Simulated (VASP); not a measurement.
# GdSi2Ag2 (P1) in VASP: single point with PBE

Aim: the single point of GdSi2Ag2 with PBE.

Program: VASP 6.6.1. These are calculated values, not measurements. Logs are shortened: lines on timing, memory, paths and dates and some standing lists are left out, and cuts for length are marked.

### 1 The cell of the first run

The typed cell holds 5 atoms: a = 4.423 Å, b = 4.182 Å, c = 6.188 Å, α = 69.98°, β = 69.55°, γ = 91.50°.

### 2 Single point, PBE, collinear spin, ferromagnetic start

INCAR reads:

```
PREC = Accurate ; ENCUT = 520
EDIFF = 1E-7 ; ISMEAR = -1
SIGMA = 0.1 ; LREAL = F
LASPH = T ; NELM = 150
ALGO = Normal ; ISIF = 2
LWAVE = F ; LCHARG = T
ISPIN = 2 ; MAGMOM = -0.02 -0.02 -0.01 -0.01 7.61
LORBIT = 11 ; LMAXMIX = 6
GGA = PE ; LELF = T
LVHAR = T ; NBANDS = 36
```

KPOINTS reads:

```
Automatic mesh
0
Gamma
  5 5 4
  0.5 0 0
```

POSCAR reads:

```
GdSi2Ag2
1.0
   -0.0561700000      4.4224770000     -0.0024270000
    4.1818280000     -0.0561700000     -0.0330720000
    2.1054890000      2.1862840000     -5.3928140000
Si Ag Gd
2 2 1
Direct
    0.3614080000      0.3758850000      0.2450770000
    0.5802090000      0.6457070000      0.7480590000
    0.7675170000      0.2570000000      0.4939580000
    0.2309930000      0.7442130000      0.5011420000
    0.9816200000      0.0000280000      0.0310100000
```

Potentials or basis: VASP PAW PBE potentials, release 64 (Si, Ag, Gd).

Launch:

```
$ cat potpaw_PBE.64/Si/POTCAR potpaw_PBE.64/Ag/POTCAR potpaw_PBE.64/Gd/POTCAR > POTCAR
$ mpirun -np 1 vasp_std > vasp.out
```

OUTCAR:

```text
PREC = Accurate
   ENCUT = 520
   EDIFF = 1E-7
   ISMEAR = -1
   LREAL = F
   LASPH = T
   NELM = 150
   ISIF = 2
   ISPIN = 2
   LORBIT = 11
   GGA = PE

 ion  position               nearest neighbor table
   1  0.361  0.376  0.245-   3 2.47   4 2.50   4 2.51   2 2.68   3 2.70   5 3.14   5 3.29   5 3.29
                             5 3.30
   2  0.580  0.646  0.748-   3 2.43   4 2.48   3 2.59   1 2.68   4 2.69   5 3.24   5 3.32
   3  0.768  0.257  0.494-   2 2.43   1 2.47   2 2.59   1 2.70   4 2.87   4 3.01   4 3.13   4 3.17
                             5 3.24   5 3.26
   4  0.231  0.744  0.501-   2 2.48   1 2.50   1 2.51   2 2.69   3 2.87   3 3.01   3 3.13   3 3.17
                             5 3.32   5 3.40   5 3.46
   5  0.982  0.000  0.031-   1 3.14   2 3.24   3 3.24   3 3.26   1 3.29   1 3.29   1 3.30   4 3.32
                             2 3.32   4 3.40   4 3.46

  LATTYP: Found a triclinic cell.
 ALAT       =     8.7740558334
 B/A-ratio  =     0.5040809454
 C/A-ratio  =     1.2252565518
 COS(alpha) =     0.0010302796
 COS(beta)  =     0.6171813104
 COS(gamma) =     0.7505264832

  Lattice vectors:

 A1 = (  -2.0493190000,  -6.6087610000,   5.3952410000)
 A2 = (   0.0561700000,  -4.4224770000,   0.0024270000)
 A3 = (  -0.0853200000,  -0.0062610000,  10.7501290000)

Analysis of symmetry for initial positions (statically):
=====================================================================
 Subroutine PRICEL returns:
 Original cell was already a primitive cell.

 Routine SETGRP: Setting up the symmetry group for a
 triclinic supercell.

 Subroutine GETGRP returns: Found  1 space group operations
 (whereof  1 operations were pure point group operations)
 out of a pool of  2 trial point group operations.

The static configuration has the point symmetry C_1 .

Analysis of symmetry for dynamics (positions and initial velocities):
=====================================================================
 Subroutine PRICEL returns:
 Original cell was already a primitive cell.

 Routine SETGRP: Setting up the symmetry group for a
 triclinic supercell.

 Subroutine GETGRP returns: Found  1 space group operations
 (whereof  1 operations were pure point group operations)
 out of a pool of  2 trial point group operations.

The dynamic configuration has the point symmetry C_1 .

Analysis of structural, dynamic, and magnetic symmetry:
=====================================================================
 Subroutine PRICEL returns:
 Original cell was already a primitive cell.

 Routine SETGRP: Setting up the symmetry group for a
 triclinic supercell.

 Subroutine GETGRP returns: Found  1 space group operations
 (whereof  1 operations were pure point group operations)
 out of a pool of  2 trial point group operations.

The overall configuration has the point symmetry C_1 .

 Subroutine INISYM returns: Found  1 space group operations
 (whereof  1 operations are pure point group operations),
 and found     1 'primitive' translations

----------------------------------------------------------------------------------------

                                     Primitive cell

  volume of cell :      99.3834

  direct lattice vectors                    reciprocal lattice vectors
    -0.056170000  4.422477000 -0.002427000     0.003775471  0.226216716  0.093183855
     4.181828000 -0.056170000 -0.033072000     0.239922243  0.003099354  0.094928123
     2.105489000  2.186284000 -5.392814000    -0.001473048 -0.000120814 -0.186056041

  length of vectors
     4.422834360  4.182335980  6.188324854     0.244686509  0.258038054  0.186061911

  position of ions in fractional coordinates (direct lattice)
     0.361408000  0.375885000  0.245077000
     0.580209000  0.645707000  0.748059000
     0.767517000  0.257000000  0.493958000
     0.230993000  0.744213000  0.501142000
     0.981620000  0.000028000  0.031010000

[... 35 lines left out ...]
            Coordinates               Weight
  0.100000  0.000000 -0.000000      2.000000
  0.300000  0.000000 -0.000000      2.000000
  0.500000  0.000000 -0.000000      1.000000
  0.100000  0.200000 -0.000000      2.000000
  0.300000  0.200000  0.000000      2.000000
  0.500000  0.200000  0.000000      2.000000
[... 16 lines left out ...]
 -0.100000  0.200000  0.250000      2.000000
  0.100000  0.400000  0.250000      2.000000
 [... further k-points ...]
   k-points           NKPTS =     51   k-points in BZ     NKDIM =     51   number of bands    NBANDS=     36
   number of dos      NEDOS =    301   number of ions     NIONS =      5
   total plane-waves  NPLWV =  55296
   dimension x,y,z NGX =    36 NGY =   32 NGZ =   48
   dimension x,y,z NGXF=    72 NGYF=   64 NGZF=   96
   ions per type =               2   2   1
   NGX,Y,Z   is equivalent  to a cutoff of  13.53, 12.72, 12.89 a.u.
   NGXF,Y,Z  is equivalent  to a cutoff of  27.06, 25.44, 25.79 a.u.
 SYSTEM =  unknown system
   PREC   = accura    normal or accurate (medium, high low for compatibility)
   ISTART =      0    job   : 0-new  1-cont  2-samecut
   ICHARG =      2    charge: 1-file 2-atom 10-const
   ISPIN  =      2    spin polarized calculation?
   LNONCOLLINEAR =      F non collinear calculations
   LSORBIT =      F    spin-orbit coupling
   LASPH  =      T    aspherical Exc in radial PAW
   ENCUT  =  520.0 eV  38.22 Ry    6.18 a.u.   8.22  7.78 11.51*2*pi/ulx,y,z
   NELM   =    150;   NELMIN=  2; NELMDL= -5     # of ELM steps
   EDIFF  = 0.1E-06   stopping-criterion for ELM
   LREAL  =      F    real-space projection
   EDIFFG = 0.1E-05   stopping-criterion for IOM
   NSW    =      0    number of steps for IOM
   IBRION =     -1    ionic relax: 0-MD 1-quasi-New 2-CG
   NFREE  =      0    steps in history (QN), initial steepest desc. (CG)
   ISIF   =      2    stress and relaxation
   ISYM   =      2    0-nonsym 1-usesym 2-fastsym
   POTIM  = 0.5000    time-step for ionic-motion
   TEBEG  =    0.0;   TEEND  =   0.0 temperature during run
   PSTRESS=    0.0 pullay stress
   NELECT =      48.0000    total number of electrons
   NUPDOWN=      -1.0000    fix difference up-down
   EMIN   =  10.00;   EMAX   =-10.00  energy-range for DOS
   EFERMI =   0.00;   METHOD = LEGACY
   ISMEAR =    -1;   SIGMA  =   0.10  broadening in eV -4-tet -1-fermi 0-gaus
   EFERMI_NEDOS =   21; number of points for ismear=-14 and -15
   IALGO  =     38    algorithm
   IMIX   =      4    mixing-type and parameters
     AMIX     =   0.40;   BMIX     =  1.00
     AMIX_MAG =   1.60;   BMIX_MAG =  1.00
  volume/ion in A,a.u.               =      19.88       134.13
  Fermi-wavevector in a.u.,A,eV,Ry     =   1.284450  2.427259 22.447061  1.649812
  Thomas-Fermi vector in A             =   2.416643
   LORBIT       =     11    0 simple, 1 ext, 2 COOP (PROOUT), +10 PAW based schemes
   GGA     = PE    functional components
   LHFCALC =     F    Hartree Fock is set to
   AEXX    =    0.0000 exact exchange contribution
   IVDW    =     0    specifies the selected vdW correction
   LEPSILON=     F    determine dielectric tensor
   LRPA    =     F    only Hartree local field effects (RPA)
 spin polarized calculation
  energy-cutoff  :      520.00
  volume of cell :       99.38
 maximum number of plane-waves:      2687
 NGX is ok and might be reduce to    36
   NGX = 17   NGY = 15   NGZ = 23

 number of electron      48.0000003 magnetization       6.9460374

 Free energy of the ion-electron system (eV)
  ---------------------------------------------------
  ext. energy  EPLUGINS =         0.00000000
  ---------------------------------------------------
  free energy    TOTEN  =       -29.39362966 eV

  energy without entropy =      -29.31429487  energy(sigma->0) =      -29.35396226

 E-fermi :   6.8839     XC(G=0): -10.9442

 val. band max:        6.8785299564   @ k =   0.1000   0.2000   0.5000
 cond. band min:       6.8850046327   @ k =  -0.1000   0.2000   0.2500
 fundamental gap:      0.0064746764
 Fermi energy:         6.8839134749

 spin component 1

 k-point     1 :       0.1000    0.0000   -0.0000
  band No.  band energies     occupation
      1     -38.4841      1.00000
      2     -15.9239      1.00000
      3     -15.8487      1.00000
      4     -15.8099      1.00000
      5      -3.4079      1.00000
      6      -1.4304      1.00000
[... 925 lines left out ...]
     35      11.1184      0.00000
     36      11.9167      0.00000

 [... further k-points ...]

 spin component 2

 k-point     1 :       0.1000    0.0000   -0.0000
  band No.  band energies     occupation
      1     -35.3725      1.00000
      2     -13.7410      1.00000
      3     -13.6452      1.00000
      4     -13.5961      1.00000
      5      -3.3919      1.00000
      6      -1.4430      1.00000
[... 925 lines left out ...]
     35      11.6724      0.00000
     36      12.3405      0.00000

 [... further k-points ...]

------------------------ aborting loop because EDIFF is reached ----------------------------------------

  FORCE on cell =-STRESS in cart. coord.  units (eV):
  Direction    XX          YY          ZZ          XY          YZ          ZX
  --------------------------------------------------------------------------------------
  -------------------------------------------------------------------------------------
  Total        2.1967395     -1.7393667     -2.7035943      0.7734817      0.0337093      0.9485259
  in kB       35.4140224    -28.0406364    -43.5851174     12.4694343      0.5434342     15.2913530
  external PRESSURE =     -12.0705771 kB  Pullay stress =       0.0000000 kB

 VOLUME and BASIS-vectors are now :
 -----------------------------------------------------------------------------
  energy-cutoff  :      520.00
  volume of cell :       99.38
      direct lattice vectors                 reciprocal lattice vectors
    -0.056170000  4.422477000 -0.002427000     0.003775471  0.226216716  0.093183855
     4.181828000 -0.056170000 -0.033072000     0.239922243  0.003099354  0.094928123
     2.105489000  2.186284000 -5.392814000    -0.001473048 -0.000120814 -0.186056041

 POSITION                                       TOTAL-FORCE (eV/Angst)
 -----------------------------------------------------------------------------------
      2.06759      2.11301     -1.33496         0.167794      0.537103      2.071121
      4.24268      4.16516     -4.05691        -0.538087      0.519967     -2.130440
      2.07164      4.45982     -2.67419         0.417732     -0.642896     -0.271017
      4.15434      2.07540     -2.72774         0.076978     -0.216248     -0.300677
      0.01027      4.40899     -0.16961        -0.124417     -0.197926      0.631013
 -----------------------------------------------------------------------------------
    total drift:                                0.000047      0.000201      0.000030

  FREE ENERGIE OF THE ION-ELECTRON SYSTEM (eV)
  ---------------------------------------------------
  free  energy   TOTEN  =       -29.3936296598 eV

  energy  without entropy=      -29.3142948658  energy(sigma->0) =      -29.35396226

 total charge

# of ion       s       p       d       f       tot
--------------------------------------------------
    1        0.760   0.838   0.000   0.000   1.599
    2        0.762   0.825   0.000   0.000   1.588
    3        0.479   0.483   9.079   0.000  10.042
    4        0.475   0.480   9.080   0.000  10.034
    5        2.013   5.597   0.466   7.069  15.145
--------------------------------------------------
tot          4.490   8.224  18.625   7.069  38.408

 magnetization (x)

# of ion       s       p       d       f       tot
--------------------------------------------------
    1       -0.005  -0.016   0.000   0.000  -0.021
    2       -0.005  -0.015   0.000   0.000  -0.019
    3       -0.004  -0.002  -0.003   0.000  -0.009
    4       -0.004  -0.002  -0.004   0.000  -0.010
    5       -0.007  -0.082   0.089   6.738   6.739
--------------------------------------------------
tot         -0.025  -0.117   0.083   6.738   6.680
```

Run time: 16 min. Hardware: 1 thread of AMD EPYC 9R14 (Zen 4), shared host; peak memory 0.45 GiB.

What came out:

* Free energy: -29.3936 eV
* Pressure: -1.2 GPa
* Largest force: 2.258 eV/Å
* Net moment: 6.95 μB per cell
* Site moments: Si -0.02; Ag -0.01; Gd +6.74 μB
* Valence electrons inside the program's atomic spheres: Si 1.60, 1.59; Ag 10.04, 10.03; Gd 15.14

Forces in eV/Å, atoms in the order of the input:
```
Si   0.168  0.537  2.071
Si  -0.538  0.520 -2.130
Ag   0.418 -0.643 -0.271
Ag   0.077 -0.216 -0.301
Gd  -0.124 -0.198  0.631
```

Caveat: spin-orbit coupling is left out, which moves the levels of the heavy elements; semilocal functionals describe open f shells poorly, which spoils levels, moments and volumes; forces of over 1 eV/Å act on the atoms, so gaps and moduli don't describe the material at rest. The state reached can hang on the start; a lower one may exist.
